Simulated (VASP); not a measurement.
# Cr2IrSe4 (C2/m) in VASP: further runs, part 2 of 2

VASP 6.6.1. The steps go on from the part before.

### Step 3. Single point, PBE

INCAR

```
SYSTEM = Cr2IrSe4
PREC     = Accurate       ! precision mode
ENCUT    = 520            ! plane-wave cutoff, eV
EDIFF    = 1E-6           ! SCF threshold, eV
ISMEAR   = 0              ! smearing method
SIGMA    = 0.1671         ! smearing width, eV
LREAL    = .FALSE.        ! projectors in reciprocal space
LASPH    = .TRUE.         ! aspherical terms in the spheres
NELM     = 80             ! most SCF steps
ALGO     = Fast           ! electronic algorithm
ISIF     = 2              ! what is computed and relaxed
LWAVE    = .FALSE.        ! write WAVECAR
LCHARG   = .TRUE.         ! write CHGCAR
GGA      = PE             ! functional
LELF     = .TRUE.         ! ELF
LVHAR    = .TRUE.       
NBANDS   = 38             ! bands
ISYM     = 0
```

KPOINTS

```
Automatic mesh
0
Gamma
  5 3 5
  0.5 0.5 0.5
```

POSCAR

```
Cr2IrSe4
1.0
    0.0000000000      3.6101460000      0.0000000000
    6.2702530000      0.0000000000      0.0000000000
   -3.0273810000      1.8050730000     -5.8786890000
Ir Cr Se
1 2 4
Direct
    0.5000000000      0.5000000000      0.0000000000
    0.2420000000      0.7673000000      0.5160000000
    0.7580000000      0.2327000000      0.4840000000
    0.8700000000      0.4780000000      0.2600000000
    0.1300000000      0.5220000000      0.7400000000
    0.3810000000      0.9420000000      0.2380000000
    0.6190000000      0.0580000000      0.7620000000
```

Potentials or basis: VASP PAW PBE potentials, release 64 (Ir, Cr_pv, Se).

Command:

```sh
cat potpaw_PBE.64/Ir/POTCAR potpaw_PBE.64/Cr_pv/POTCAR potpaw_PBE.64/Se/POTCAR > POTCAR
mpirun -np 1 vasp_std > vasp.out
```

OUTCAR:

```text
SYSTEM = Cr2IrSe4
   PREC = Accurate
   ENCUT = 520
   EDIFF = 1E-6
   ISMEAR = 0
   LREAL = .FALSE.
   LASPH = .TRUE.
   NELM = 80
   ISIF = 2
   GGA = PE
   ISYM = 0

 ion  position               nearest neighbor table
   1  0.500  0.500  0.000-   6 2.48   7 2.48   4 2.54   5 2.54   5 2.54   4 2.54   3 3.04   2 3.04

   2  0.242  0.767  0.516-   6 2.53   7 2.55   7 2.55   4 2.57   4 2.57   5 2.58   1 3.04
   3  0.758  0.233  0.484-   7 2.53   6 2.55   6 2.55   5 2.57   5 2.57   4 2.58   1 3.04
   4  0.870  0.478  0.260-   1 2.54   1 2.54   2 2.57   2 2.57   3 2.58
   5  0.130  0.522  0.740-   1 2.54   1 2.54   3 2.57   3 2.57   2 2.58
   6  0.381  0.942  0.238-   1 2.48   2 2.53   3 2.55   3 2.55
   7  0.619  0.058  0.762-   1 2.48   3 2.53   2 2.55   2 2.55

IMPORTANT INFORMATION: All symmetrisations will be switched off!
NOSYMM: (Re-)initialisation of all symmetry stuff for point group C_1.

----------------------------------------------------------------------------------------

                                     Primitive cell

  volume of cell :     133.0731

  direct lattice vectors                    reciprocal lattice vectors
     0.000000000  3.610146000  0.000000000     0.000000000  0.276997108  0.085052977
     6.270253000  0.000000000  0.000000000     0.159483198  0.000000000 -0.082129945
    -3.027381000  1.805073000 -5.878689000     0.000000000  0.000000000 -0.170105954

  length of vectors
     3.610146000  6.270253000  6.854364202     0.289760947  0.179388456  0.170105954

  position of ions in fractional coordinates (direct lattice)
     0.500000000  0.500000000  0.000000000
     0.242000000  0.767300000  0.516000000
     0.758000000  0.232700000  0.484000000
     0.870000000  0.478000000  0.260000000
     0.130000000  0.522000000  0.740000000
     0.381000000  0.942000000  0.238000000
     0.619000000  0.058000000  0.762000000

  ion indices of the primitive-cell ions
   primitive index   ion index
                 1           1
                 2           2
                 3           3
                 4           4
                 5           5
                 6           6
                 7           7

----------------------------------------------------------------------------------------

 KPOINTS: Automatic mesh

Automatic generation of k-mesh.
 Grid dimensions read from file:
 generate k-points for:    5    3    5

 Generating k-lattice:

  Cartesian coordinates                     Fractional coordinates (reciprocal lattice)
     0.000000000  0.055399422  0.017010595     0.200000000  0.000000000  0.000000000
     0.053161066  0.000000000 -0.027376648     0.000000000  0.333333333 -0.000000000
     0.000000000  0.000000000 -0.034021191     0.000000000  0.000000000  0.200000000

  Length of vectors
     0.057952189  0.059796152  0.034021191

  Shift w.r.t. Gamma in fractional coordinates (k-lattice)
     0.500000000  0.500000000  0.500000000

 Subroutine IBZKPT returns following result:
 ===========================================

 Found     76 irreducible k-points:

 Following reciprocal coordinates:
            Coordinates               Weight
  0.100000  0.166667  0.100000      2.000000
  0.100000 -0.166667  0.000000      2.000000
  0.300000  0.166667  0.100000      2.000000
  0.300000 -0.166667  0.200000      2.000000
  0.500000  0.166667  0.100000      2.000000
  0.500000 -0.166667  0.400000      2.000000
[... 16 lines left out ...]
  0.300000 -0.166667  0.100000      2.000000
  0.300000  0.166667  0.200000      2.000000
 [... further k-points ...]
   k-points           NKPTS =     76   k-points in BZ     NKDIM =     76   number of bands    NBANDS=     38
   number of dos      NEDOS =    301   number of ions     NIONS =      7
   total plane-waves  NPLWV =  72576
   dimension x,y,z NGX =    28 NGY =   48 NGZ =   54
   dimension x,y,z NGXF=    56 NGYF=   96 NGZF=  108
   ions per type =               1   2   4
   NGX,Y,Z   is equivalent  to a cutoff of  12.89, 12.73, 13.10 a.u.
   NGXF,Y,Z  is equivalent  to a cutoff of  25.79, 25.45, 26.19 a.u.
 SYSTEM =  Cr2IrSe4
   PREC   = accura    normal or accurate (medium, high low for compatibility)
   ISTART =      0    job   : 0-new  1-cont  2-samecut
   ICHARG =      2    charge: 1-file 2-atom 10-const
   ISPIN  =      1    spin polarized calculation?
   LNONCOLLINEAR =      F non collinear calculations
   LSORBIT =      F    spin-orbit coupling
   LASPH  =      T    aspherical Exc in radial PAW
   ENCUT  =  520.0 eV  38.22 Ry    6.18 a.u.   6.71 11.66 12.74*2*pi/ulx,y,z
   NELM   =     80;   NELMIN=  2; NELMDL= -5     # of ELM steps
   EDIFF  = 0.1E-05   stopping-criterion for ELM
   LREAL  =      F    real-space projection
   EDIFFG = 0.1E-04   stopping-criterion for IOM
   NSW    =      0    number of steps for IOM
   IBRION =     -1    ionic relax: 0-MD 1-quasi-New 2-CG
   NFREE  =      0    steps in history (QN), initial steepest desc. (CG)
   ISIF   =      2    stress and relaxation
   ISYM   =      0    0-nonsym 1-usesym 2-fastsym
   POTIM  = 0.5000    time-step for ionic-motion
   TEBEG  =    0.0;   TEEND  =   0.0 temperature during run
   PSTRESS=    0.0 pullay stress
   NELECT =      57.0000    total number of electrons
   NUPDOWN=      -1.0000    fix difference up-down
   EMIN   =  10.00;   EMAX   =-10.00  energy-range for DOS
   EFERMI =   0.00;   METHOD = LEGACY
   ISMEAR =     0;   SIGMA  =   0.17  broadening in eV -4-tet -1-fermi 0-gaus
   EFERMI_NEDOS =   21; number of points for ismear=-14 and -15
   IALGO  =     68    algorithm
   IMIX   =      4    mixing-type and parameters
     AMIX     =   0.40;   BMIX     =  1.00
     AMIX_MAG =   1.60;   BMIX_MAG =  1.00
  volume/ion in A,a.u.               =      19.01       128.29
  Fermi-wavevector in a.u.,A,eV,Ry     =   1.234060  2.332036 20.720375  1.522905
  Thomas-Fermi vector in A             =   2.368765
   LORBIT       =      0    0 simple, 1 ext, 2 COOP (PROOUT), +10 PAW based schemes
   GGA     = PE    functional components
   LHFCALC =     F    Hartree Fock is set to
   AEXX    =    0.0000 exact exchange contribution
   IVDW    =     0    specifies the selected vdW correction
   LEPSILON=     F    determine dielectric tensor
   LRPA    =     F    only Hartree local field effects (RPA)
 non-spin polarized calculation
 RMM-DIIS sequential band-by-band and
 Gauss-broadening in eV      SIGMA  =   0.17
  energy-cutoff  :      520.00
  volume of cell :      133.07
 maximum number of plane-waves:      3603
   NGX = 13   NGY = 23   NGZ = 25

 number of electron      56.9999987 magnetization

 Free energy of the ion-electron system (eV)
  ---------------------------------------------------
  ext. energy  EPLUGINS =         0.00000000
  ---------------------------------------------------
  free energy    TOTEN  =       -42.22394394 eV

  energy without entropy =      -42.03262093  energy(sigma->0) =      -42.12828243

 E-fermi :   6.1939     XC(G=0): -10.7918

 val. band max:        6.1916491425   @ k =  -0.3000  -0.1667   0.1000
 cond. band min:       6.1980567518   @ k =  -0.1000  -0.1667  -0.2000
 fundamental gap:      0.0064076093
 Fermi energy:         6.1939043023

 k-point     1 :       0.1000    0.1667    0.1000
  band No.  band energies     occupation
      1     -37.1148      2.00000
      2     -37.1122      2.00000
      3     -37.0687      2.00000
      4     -37.0646      2.00000
      5     -37.0221      2.00000
      6     -37.0060      2.00000
[... 30 lines left out ...]
     37       8.8548      0.00000
     38      10.0431      0.00000

 k-point     2 :       0.1000   -0.1667    0.0000
  band No.  band energies     occupation
      1     -37.1148      2.00000
      2     -37.1122      2.00000
      3     -37.0687      2.00000
      4     -37.0646      2.00000
      5     -37.0221      2.00000
      6     -37.0060      2.00000
[... 30 lines left out ...]
     37       8.8548      0.00000
     38      10.0425      0.00000
[... 859 lines left out ...]
     37       8.9134      0.00000
     38      11.1270      0.00000

 k-point    24 :       0.3000    0.1667    0.2000
  band No.  band energies     occupation
      1     -37.1132      2.00000
      2     -37.1117      2.00000
      3     -37.0755      2.00000
      4     -37.0730      2.00000
      5     -37.0183      2.00000
      6     -37.0083      2.00000
[... 30 lines left out ...]
     37       8.9134      0.00000
     38      11.1261      0.00000

 [... further k-points ...]
[... 5 lines left out ...]
  --------------------------------------------------------------------------------------
  -------------------------------------------------------------------------------------
  Total       -3.9688785     -3.0455383     -5.4692019     -0.0000144      0.0000691     -0.9828406
  in kB      -47.7846126    -36.6677561    -65.8482475     -0.0001735      0.0008320    -11.8332315
  external PRESSURE =     -50.1002054 kB  Pullay stress =       0.0000000 kB

 VOLUME and BASIS-vectors are now :
 -----------------------------------------------------------------------------
  energy-cutoff  :      520.00
  volume of cell :      133.07
      direct lattice vectors                 reciprocal lattice vectors
     0.000000000  3.610146000  0.000000000     0.000000000  0.276997108  0.085052977
     6.270253000  0.000000000  0.000000000     0.159483198  0.000000000 -0.082129945
    -3.027381000  1.805073000 -5.878689000     0.000000000  0.000000000 -0.170105954

 POSITION                                       TOTAL-FORCE (eV/Angst)
 -----------------------------------------------------------------------------------
      3.13513      1.80507      0.00000        -0.000031     -0.000002      0.000012
      3.24904      1.80507     -3.03340         1.263379      0.000282     -0.109038
     -0.00616      3.61015     -2.84529        -1.263191     -0.000277      0.109031
      2.21006      3.61015     -1.52846        -0.848041     -0.000010     -0.703097
      1.03281      1.80507     -4.35023         0.848106      0.000007      0.703024
      5.18606      1.80507     -1.39913         0.861600     -0.000004     -0.802183
     -1.94319      3.61015     -4.47956        -0.861822      0.000002      0.802252
 -----------------------------------------------------------------------------------
    total drift:                                0.000230      0.000006      0.000023

  FREE ENERGIE OF THE ION-ELECTRON SYSTEM (eV)
  ---------------------------------------------------
  free  energy   TOTEN  =       -42.2239439413 eV

  energy  without entropy=      -42.0326209276  energy(sigma->0) =      -42.12828243
```

Run time: 7.5 min. Hardware: 1 thread of Intel Xeon 6975P-C (Granite Rapids), shared host; peak memory 0.5 GiB.

Results:

| Item | Value |
| --- | --- |
| Free energy | -42.2239 eV |
| Pressure | -5.0 GPa |
| Largest force | 1.268 eV/Å |
| Band gap on the k mesh | none (metal or under the smearing width) |

Forces in eV/Å, atoms in the order of the input:
```
Ir   0.000  0.000  0.000
Cr   1.263  0.000 -0.109
Cr  -1.263  0.000  0.109
Se  -0.848  0.000 -0.703
Se   0.848  0.000  0.703
Se   0.862  0.000 -0.802
Se  -0.862  0.000  0.802
```

Stress tensor (GPa, compression positive):
```
-4.78  0.00 -1.18
 0.00 -3.67  0.00
-1.18  0.00 -6.58
```

Levels at points of the mesh, in eV from the Fermi level:
```tsv
k point	band 24	band 25	band 26	band 27	band 28	band 29	band 30	band 31	band 32	band 33
(0.50, 0.50, 0.50)	-1.77	-1.57	-0.99	-0.63	0.04	0.04	0.20	0.22	0.44	1.03
(0.50, 0.50, 0.00)	-1.77	-1.57	-0.99	-0.63	0.04	0.04	0.20	0.22	0.44	1.03
```

Caveat: the k mesh is coarse (spacing up to 0.38 Å⁻¹), so the values aren't converged; the run has no spin polarisation; forces of over 1 eV/Å show positions far from the minimum, so gaps and moduli don't describe the material at rest.
